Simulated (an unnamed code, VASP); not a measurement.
# Al38P12O87 (glassy 76Al2O3-24P2O5 (mol %)): VASP beside the unnamed code, part 2 of 2

Aim: how closely do two programs agree when they are given the same cell, functional and k mesh? Of the first pair: The structure shown is the start of the unnamed-code relaxation below; VASP solves that cell, so the two are compared at the walk's first step.

VASP 6.6.1 and the unnamed code.

So far. Step 3 (VASP: single point, PBE, start cell, pair 1): The run ends at a pressure of 5.16 GPa, with forces up to 0.62 eV/Å.

### 6. VASP: single point, PBE, relaxed atoms in a fixed cell, pair 2

Level of this step: PBE; plane waves and PAW (Al, P, O) (VASP).

The same cell, functional and mesh now go to VASP, with its own data sets.

File INCAR:

```
SYSTEM = Al38P12O87
PREC = Accurate
ENCUT = 600
EDIFF = 1E-06
NELM = 120
ISMEAR = 0
SIGMA = 0.01
LREAL = Auto
ALGO = Normal
GGA = PE
NBANDS = 443
LORBIT = 11
LWAVE = .FALSE.
LCHARG = .FALSE.
ISIF = 2
LASPH = .TRUE.
GGA_COMPAT = .FALSE.
EFERMI = MIDGAP
```

File POSCAR:

```
Al38P12O87
1.0
   11.8288700000      0.2279300000     -0.2151000000
    0.2279300000     11.6141500000      0.0783500000
   -0.2151000000      0.0783500000     11.7846000000
Al P O
38 12 87
Direct
    0.7427400000      0.1510500000      0.3900300000
    0.8828600000      0.0039600000      0.5741500000
    0.0951500000      0.4109300000      0.3346200000
    0.6176200000      0.3254800000      0.5505600000
    0.8265000000      0.4855500000      0.5787400000
    0.1118700000      0.0628000000      0.1611800000
    0.0975800000      0.0468500000      0.7161100000
    0.1264200000      0.2136400000      0.5251600000
    0.9016600000      0.4376400000      0.0213500000
    0.5469200000      0.9881300000      0.9175200000
    0.2812300000      0.8639100000      0.2644700000
    0.5147300000      0.2179900000      0.3232600000
    0.8794900000      0.6837800000      0.1600800000
    0.0096800000      0.8599600000      0.0286000000
    0.3257200000      0.0757500000      0.6046700000
    0.4989500000      0.4282800000      0.7776900000
    0.3150400000      0.1175000000      0.3330700000
    0.7070500000      0.8762300000      0.4302300000
    0.3673400000      0.2179300000      0.9426100000
    0.1321600000      0.2695300000      0.8623900000
    0.3496200000      0.7319700000      0.6238300000
    0.8811300000      0.6610300000      0.8804800000
    0.1980600000      0.0105700000      0.9320800000
    0.1449200000      0.3202200000      0.0958600000
    0.4949700000      0.1897000000      0.7492000000
    0.7324400000      0.8656400000      0.7342200000
    0.8033300000      0.0173900000      0.9513800000
    0.9929100000      0.8602600000      0.8006500000
    0.8842800000      0.2587100000      0.6126000000
    0.0838800000      0.5844700000      0.9701100000
[... 101 atom lines left out ...]
    0.6902900000      0.9623100000      0.8586300000
    0.5005400000      0.1316700000      0.8864700000
    0.9172900000      0.8343800000      0.1451300000
    0.1025900000      0.5678400000      0.6210800000
    0.1993100000      0.5827700000      0.8771200000
    0.8253400000      0.3801400000      0.9031900000
```

File KPOINTS:

```
Automatic mesh
0
Gamma
1 1 1
0 0 0
```

Potentials, in the order of the species: Al, P and O (PBE family, release 64).

On the command line:

```console
export OMP_NUM_THREADS=3
mpirun -np 1 vasp_gam
```

The log of the run:

```text
[... set-up lines as in an earlier step ...]
 entering main loop
       N       E                     dE             d eps       ncg     rms          rms(c)
DAV:   1     0.665142417247E+04    0.66514E+04   -0.44835E+05   902   0.174E+03
DAV:   2    -0.574682678867E+03   -0.72261E+04   -0.70108E+04  1089   0.392E+02
DAV:   3    -0.113969298249E+04   -0.56501E+03   -0.56098E+03  1044   0.115E+02
DAV:   4    -0.115114975926E+04   -0.11457E+02   -0.11406E+02  1052   0.177E+01
[...]
DAV:  17    -0.100663072825E+04    0.16339E-04   -0.28552E-04  1060   0.420E-02    0.289E-02
DAV:  18    -0.100663072071E+04    0.75314E-05   -0.81962E-05  1036   0.202E-02    0.109E-02
DAV:  19    -0.100663072130E+04   -0.58556E-06   -0.93398E-06  1028   0.618E-03
   1 F= -.10066307E+04 E0= -.10066307E+04  d E =0.000000E+00
```

Hardware: 1 × NVIDIA H100 80GB HBM3 (shared with other runs) with 1 MPI rank × 3 threads of AMD EPYC 7R13 (Zen 3), shared host.

Parts of OUTCAR (step 6):

```text
  Total       13.9644392     25.0762493     16.7848039      3.6085909     -2.6018151      4.0059808
  in kB       13.8298857     24.8346286     16.6230749      3.5738205     -2.5767455      3.9673814
  external PRESSURE =      18.4291964 kB  Pullay stress =       0.0000000 kB

 POSITION                                       TOTAL-FORCE (eV/Angst)
[...]
0.53903      8.92570      8.18582         0.052442     -0.057689     -0.088715
     10.04485      4.25100      1.31433         0.010557      0.024910      0.106071
      7.11063      5.39463      0.90524        -0.020024     -0.091372     -0.027081
      3.99516      5.63111      4.97654         0.074782      0.003144      0.054856
      8.96038      7.13710      7.54291        -0.055719     -0.005308      0.069113
      1.16165      4.07349      5.47858        -0.006163      0.004283     -0.002467
      7.13710      2.65371      5.22696         0.007014      0.003022     -0.015430
     11.56425      3.22219     10.02084        -0.113242      0.011580     -0.018549
     11.03380      4.97610      7.51053         0.000273     -0.011121      0.006226
      4.93368     10.13337      6.81796         0.014565      0.022780     -0.104244
      9.71113      1.85970      6.01278         0.002153      0.004961     -0.009126
      2.58194      3.55031     11.46505         0.010740     -0.008879      0.012798
      9.43134     11.65864      4.06571         0.003297      0.007355      0.003951
      7.50490      8.96838      8.43193         0.034646     -0.076977      0.015739
[...]
-----------------------------------------------------------------------------------
    total drift:                                0.033769     -0.030388      0.013746

  FREE ENERGIE OF THE ION-ELECTRON SYSTEM (eV)
  ---------------------------------------------------
  free  energy   TOTEN  =     -1006.6307213001 eV

  energy  without entropy=    -1006.6307213001  energy(sigma->0) =    -1006.63072130

[... 1 part as in an earlier step ...]

[... 2 further parts left out ...]
[key lines of the parts left out:]
E-fermi :   4.6879
```

The run ends at a pressure of 1.84 GPa, with forces up to 0.13 eV/Å.

### 7. Differences

What differs besides the data sets and the points named for the pairs above, as far as they apply: the cutoff is 420 eV in the unnamed code and 600 eV in VASP (PREC = Accurate, projectors in real space). Total energies have different zeros and are not compared.

Both answers:

```tsv
quantity	unnamed code	VASP	difference
pressure (GPa)	2.47	1.84	+0.62
gap on the k mesh (eV)	3.867	3.854	+0.013
```

Forces on 8 of the 137 atoms, those with the largest forces and the largest differences (eV/Å; atoms numbered as in POSCAR):

```tsv
atom	unnamed code x, y, z	VASP x, y, z
P39	-0.010, -0.013, 0.006	-0.008, 0.110, 0.038
O59	-0.002, -0.001, 0.011	-0.105, 0.050, 0.065
O60	0.000, -0.005, 0.001	0.052, 0.071, -0.092
O96	0.012, -0.002, 0.010	0.043, -0.026, 0.109
O108	-0.001, 0.007, 0.006	-0.054, -0.110, -0.051
O114	-0.007, 0.002, 0.002	-0.054, -0.079, 0.073
O115	0.004, 0.003, -0.004	0.019, 0.126, -0.018
O122	-0.011, 0.002, -0.010	-0.104, -0.051, 0.048
```

The forces differ by 37 meV/Å r.m.s., where the r.m.s. force is 0.006 eV/Å in the unnamed code and 0.037 eV/Å in VASP: the atoms lie near their places of rest in the unnamed code, so a percentage would say little (all taken over all components). A gap on the mesh is an upper bound, since the band edges may lie between its points.

### 8. Results

```json
{
  "r.m.s. force difference (single point, PBE, start cell, pair 1)": "41 meV/Å",
  "r.m.s. force difference (single point, PBE, relaxed atoms in a fixed cell, pair 2)": "37 meV/Å",
  "difference in pressure (single point, PBE, relaxed atoms in a fixed cell, pair 2)": "0.62 GPa"
}
```

In words: The r.m.s. force difference is 41 meV/Å (single point, PBE, start cell, pair 1), beyond the 12 meV/Å picked in this series as the mark of a large difference. What causes the difference of the single point, PBE, start cell, pair 1 pair stays open here. What causes the difference of the single point, PBE, relaxed atoms in a fixed cell, pair 2 pair stays open here. Such differences can come from data sets, numerical settings and the points named under the comparisons, not from the functional's error against experiment.

[Lines on the potential files, build, host, timing and source positions are cut from VASP's logs without a mark.]

[Logs are printed without paths, hosts, clocks, repeated set-up lines and the standing remarks that a program may print on its own settings, such as how far it seeks lower states.]

[Hosts, paths, dates, database ids (printed as entryN), source tags and the programs' standing remarks are cut or masked in the printed files.]

[VASP runs that did not converge can be left out without a line of their own.]
